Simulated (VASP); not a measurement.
OSZICAR of a VASP run on BaMg2P2 (space group P-3m1):

**OSZICAR**
```
...
RMM:   1    -0.289547210583E+01   -0.28955E+01   -0.13802E+01  1974   0.620E+00
RMM:   2    -0.300991982073E+01   -0.11445E+00   -0.28732E-01  1892   0.158E+00    0.238E+00
RMM:   3    -0.279104421625E+01    0.21888E+00   -0.48291E-01  1709   0.257E+00    0.122E+00
RMM:   4    -0.286353289797E+01   -0.72489E-01   -0.30118E-01  1767   0.213E+00    0.470E-01
RMM:   5    -0.294326769996E+01   -0.79735E-01   -0.20810E-02  1807   0.728E-01    0.119E-01
RMM:   6    -0.294455301115E+01   -0.12853E-02   -0.31117E-03  1853   0.226E-01    0.493E-02
RMM:   7    -0.294855854753E+01   -0.40055E-02   -0.85505E-04  1930   0.824E-02    0.181E-02
RMM:   8    -0.294943251888E+01   -0.87397E-03   -0.34881E-04  1938   0.317E-02    0.854E-03
RMM:   9    -0.294964509982E+01   -0.21258E-03   -0.26498E-05  1925   0.164E-02    0.179E-03
RMM:  10    -0.294969561897E+01   -0.50519E-04   -0.71079E-05  1999   0.560E-03    0.781E-04
RMM:  11    -0.294973889743E+01   -0.43278E-04   -0.17958E-05  1992   0.216E-03    0.404E-04
RMM:  12    -0.294972901316E+01    0.98843E-05   -0.35595E-06  2087   0.890E-04    0.610E-05
RMM:  13    -0.294973032779E+01   -0.13146E-05   -0.37552E-06  2071   0.417E-04    0.243E-05
RMM:  14    -0.294972902857E+01    0.12992E-05   -0.29358E-06  1707   0.244E-04    0.157E-05
RMM:  15    -0.294972877247E+01    0.25610E-06   -0.46136E-07  1356   0.194E-04    0.411E-06
 Linear response DOF=           6
 Linear response progress:
  Degree of freedom:   1/  6
       N       E                     dE             d eps       ncg     rms          rms(c)
RMM:   1    -0.191753116954E+00   -0.19175E+00    0.24713E-01  3555   0.288E+00
RMM:   2    -0.198732764159E+00   -0.69796E-02   -0.31025E-02  3616   0.641E-01    0.798E-02
RMM:   3    -0.199424050360E+00   -0.69129E-03   -0.17013E-03  4120   0.172E-01    0.521E-02
RMM:   4    -0.199723867820E+00   -0.29982E-03   -0.18457E-04  4072   0.700E-02    0.109E-02
RMM:   5    -0.199817902908E+00   -0.94035E-04   -0.22543E-05  4398   0.197E-02    0.399E-03
RMM:   6    -0.199865041536E+00   -0.47139E-04   -0.45367E-06  4359   0.723E-03    0.836E-04
RMM:   7    -0.199864212116E+00    0.82942E-06   -0.10443E-06  4569   0.239E-03    0.365E-04
RMM:   8    -0.199866875038E+00   -0.26629E-05   -0.27843E-08  4483   0.944E-04    0.614E-05
RMM:   9    -0.199866141790E+00    0.73325E-06    0.45259E-08  4692   0.351E-04    0.453E-05
RMM:  10    -0.199866308447E+00   -0.16666E-06    0.84180E-09  4682   0.160E-04    0.121E-05
RMM:  11    -0.199866424260E+00   -0.11581E-06    0.71281E-09  4990   0.837E-05    0.409E-06
RMM:  12    -0.199866494770E+00   -0.70510E-07    0.80755E-09  4885   0.540E-05    0.131E-06
RMM:  13    -0.199866489998E+00    0.47723E-08    0.47319E-09  4886   0.422E-05    0.414E-07
 Linear response progress:
  Degree of freedom:   2/  6
       N       E                     dE             d eps       ncg     rms          rms(c)
RMM:   1    -0.229492257965E+00   -0.22949E+00    0.31328E-01  1666   0.304E+00
RMM:   2    -0.235946379034E+00   -0.64541E-02   -0.34927E-02  1674   0.706E-01    0.826E-02
RMM:   3    -0.236641092073E+00   -0.69471E-03   -0.22020E-03  1840   0.195E-01    0.579E-02
RMM:   4    -0.236857172594E+00   -0.21608E-03   -0.23438E-04  1909   0.719E-02    0.222E-02
RMM:   5    -0.237022838833E+00   -0.16567E-03   -0.29275E-05  1912   0.263E-02    0.580E-03
RMM:   6    -0.237077544330E+00   -0.54705E-04   -0.42764E-06  1981   0.907E-03    0.142E-03
RMM:   7    -0.237089322133E+00   -0.11778E-04   -0.93052E-07  2013   0.261E-03    0.615E-04
RMM:   8    -0.237095283882E+00   -0.59617E-05    0.46347E-06  1966   0.108E-03    0.193E-04
RMM:   9    -0.237093311203E+00    0.19727E-05   -0.18363E-07  2072   0.449E-04    0.505E-05
RMM:  10    -0.237093196236E+00    0.11497E-06    0.65704E-07  2083   0.202E-04    0.243E-05
RMM:  11    -0.237093235761E+00   -0.39525E-07   -0.89139E-08  2083   0.100E-04    0.742E-06
RMM:  12    -0.237093302391E+00   -0.66630E-07    0.74259E-08  2122   0.552E-05    0.490E-06
RMM:  13    -0.237093339104E+00   -0.36713E-07   -0.19168E-08  2097   0.385E-05    0.148E-06
RMM:  14    -0.237093336332E+00    0.27713E-08   -0.80487E-09  2094   0.304E-05    0.104E-06
 Linear response progress:
  Degree of freedom:   3/  6
       N       E                     dE             d eps       ncg     rms          rms(c)
RMM:   1    -0.254439799210E-02   -0.25444E-02   -0.77639E-04  6179   0.360E-01
RMM:   2    -0.222921300780E-02    0.31518E-03   -0.33108E-04  5381   0.929E-02    0.364E-02
RMM:   3    -0.219661606308E-02    0.32597E-04   -0.39753E-05  5731   0.276E-02    0.210E-02
RMM:   4    -0.218535634380E-02    0.11260E-04   -0.42240E-05  5647   0.251E-02    0.455E-03
RMM:   5    -0.217507176876E-02    0.10285E-04   -0.59920E-06  5750   0.104E-02    0.181E-03
RMM:   6    -0.217660872591E-02   -0.15370E-05   -0.15811E-06  6085   0.317E-03    0.429E-04
RMM:   7    -0.217614869858E-02    0.46003E-06   -0.35775E-07  6727   0.140E-03    0.351E-04
RMM:   8    -0.217567486567E-02    0.47383E-06   -0.77889E-08  6415   0.775E-04    0.485E-05
RMM:   9    -0.217576246969E-02   -0.87604E-07   -0.58011E-08  6719   0.207E-04    0.280E-05
RMM:  10    -0.217575399310E-02    0.84766E-08    0.98357E-09  7543   0.959E-05    0.841E-06
 Linear response progress:
  Degree of freedom:   4/  6
       N       E                     dE             d eps       ncg     rms          rms(c)
RMM:   1    -0.448147712811E-02   -0.44815E-02   -0.28974E-03  2216   0.402E-01
RMM:   2    -0.337507469960E-02    0.11064E-02   -0.61638E-04  1566   0.119E-01    0.476E-02
RMM:   3    -0.329371122939E-02    0.81363E-04   -0.14205E-04  1652   0.459E-02    0.240E-02
RMM:   4    -0.326457957883E-02    0.29132E-04   -0.70644E-05  1737   0.311E-02    0.923E-03
RMM:   5    -0.325455731703E-02    0.10022E-04   -0.12182E-05  1692   0.150E-02    0.285E-03
RMM:   6    -0.325492043512E-02   -0.36312E-06   -0.15637E-06  1909   0.506E-03    0.141E-03
RMM:   7    -0.325498433958E-02   -0.63904E-07   -0.12958E-07  1883   0.177E-03    0.478E-04
RMM:   8    -0.325481445409E-02    0.16989E-06   -0.40991E-08  1910   0.870E-04    0.178E-04
RMM:   9    -0.325496688592E-02   -0.15243E-06   -0.25176E-08  1916   0.331E-04    0.485E-05
RMM:  10    -0.325501714072E-02   -0.50255E-07    0.45023E-08  2063   0.122E-04    0.232E-05
RMM:  11    -0.325502115716E-02   -0.40164E-08    0.26165E-08  2023   0.543E-05    0.108E-05
 Linear response progress:
  Degree of freedom:   5/  6
       N       E                     dE             d eps       ncg     rms          rms(c)
RMM:   1    -0.522251831058E-01   -0.52225E-01    0.35807E-02  7629   0.132E+00
RMM:   2    -0.506436441364E-01    0.15815E-02   -0.32004E-03  5461   0.268E-01    0.812E-02
RMM:   3    -0.509083413334E-01   -0.26470E-03   -0.45799E-04  5733   0.990E-02    0.402E-02
RMM:   4    -0.513133950709E-01   -0.40505E-03   -0.27347E-04  5976   0.662E-02    0.143E-02
RMM:   5    -0.513002281539E-01    0.13167E-04   -0.43204E-06  6679   0.229E-02    0.470E-03
RMM:   6    -0.513103469390E-01   -0.10119E-04   -0.20191E-05  7541   0.675E-03    0.271E-03
RMM:   7    -0.513209469708E-01   -0.10600E-04    0.81658E-06  6908   0.271E-03    0.156E-03
RMM:   8    -0.513216427439E-01   -0.69577E-06    0.75904E-06  7338   0.127E-03    0.193E-04
RMM:   9    -0.513221479365E-01   -0.50519E-06    0.39994E-06  7755   0.466E-04    0.182E-04
RMM:  10    -0.513217982419E-01    0.34969E-06    0.81583E-07  8155   0.172E-04    0.544E-05
RMM:  11    -0.513216854474E-01    0.11279E-06    0.38792E-07  8459   0.865E-05    0.918E-06
RMM:  12    -0.513216605292E-01    0.24918E-07   -0.70773E-09  8109   0.553E-05    0.504E-06
RMM:  13    -0.513216461743E-01    0.14355E-07    0.53114E-08  8352   0.446E-05    0.183E-06
RMM:  14    -0.513216472502E-01   -0.10758E-08    0.68193E-09  7870   0.407E-05    0.123E-06
 Linear response progress:
  Degree of freedom:   6/  6
       N       E                     dE             d eps       ncg     rms          rms(c)
RMM:   1    -0.612584841418E-01   -0.61258E-01    0.35320E-02  2108   0.132E+00
RMM:   2    -0.595471523889E-01    0.17113E-02   -0.30418E-03  1610   0.275E-01    0.102E-01
RMM:   3    -0.595192195935E-01    0.27933E-04   -0.10422E-03  1631   0.119E-01    0.412E-02
RMM:   4    -0.597183852959E-01   -0.19917E-03   -0.45492E-04  1755   0.667E-02    0.170E-02
RMM:   5    -0.596820971978E-01    0.36288E-04   -0.54830E-05  1758   0.284E-02    0.817E-03
RMM:   6    -0.597182449316E-01   -0.36148E-04   -0.84945E-06  1955   0.996E-03    0.451E-03
RMM:   7    -0.597385465079E-01   -0.20302E-04   -0.48172E-06  1960   0.611E-03    0.132E-03
RMM:   8    -0.597345164009E-01    0.40301E-05    0.41477E-06  2014   0.204E-03    0.820E-04
RMM:   9    -0.597333606903E-01    0.11557E-05   -0.30013E-06  2060   0.102E-03    0.221E-04
RMM:  10    -0.597334918408E-01   -0.13115E-06   -0.30335E-06  2041   0.385E-04    0.691E-05
RMM:  11    -0.597335698850E-01   -0.78044E-07   -0.49884E-08  2119   0.143E-04    0.208E-05
RMM:  12    -0.597336023822E-01   -0.32497E-07    0.19212E-07  2165   0.589E-05    0.157E-05
RMM:  13    -0.597336004307E-01    0.19515E-08    0.27379E-08  2202   0.309E-05    0.352E-06
 Linear response finished
```

Which electronic solver shows in the log?

It is RMM-DIIS, here in the linear-response part of the run (IBRION = 8, LEPSILON = .TRUE.). That doesn't tell the ground state's solver: its steps are cut from this excerpt, and the INCAR had ALGO = Normal.

Did the linear response to the six displacements converge?

Yes. For each of them the last step changed the response energy (not the crystal's total energy) by less than EDIFF. The run had EDIFF = 1E-8, NELM = 100 (PBEsol GGA, plane waves, VASP's PBE PAW potentials (set 64)).

The structure comes from a computed database's BaMg2P2 entry (P-3m1); how it stands against other phases isn't given here. It was relaxed first.
